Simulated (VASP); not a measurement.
Data:

```
WSe2
1.0
    3.27445     0.00000     0.00000
   -1.63722     2.83575     0.00000
    0.00000     0.00000    22.19300
W Se
2 4
Direct
  0.66667   0.33333   0.65475
  0.33333   0.66667   0.34525
  0.33333   0.66667   0.72964
  0.66667   0.33333   0.27036
  0.66667   0.33333   0.42015
  0.33333   0.66667   0.57985
```

All values below come from PBE GGA, VASP's PBE PAW potentials (set 64) (plane waves; VASP). Run with 300 eV cut-off, 9×9×1 Γ-centred mesh, first-order Methfessel-Paxton smearing of 0.20 eV, potentials W_sv Se.

The cell holds a wide vacuum, so values per volume refer to the whole cell.

Task: What does the run give for the energy per atom (σ→0), largest force?

Result: 
```
Quantity                               Result
---------------------  ----------------------
energy per atom (σ→0)  -693.9 kJ/mol of atoms
largest force                      0.647 eV/Å
```

Only differences to runs with the same potentials and settings are physical.

The cell is a sheet with vacuum, built from a database entry that may be metastable or hypothetical.
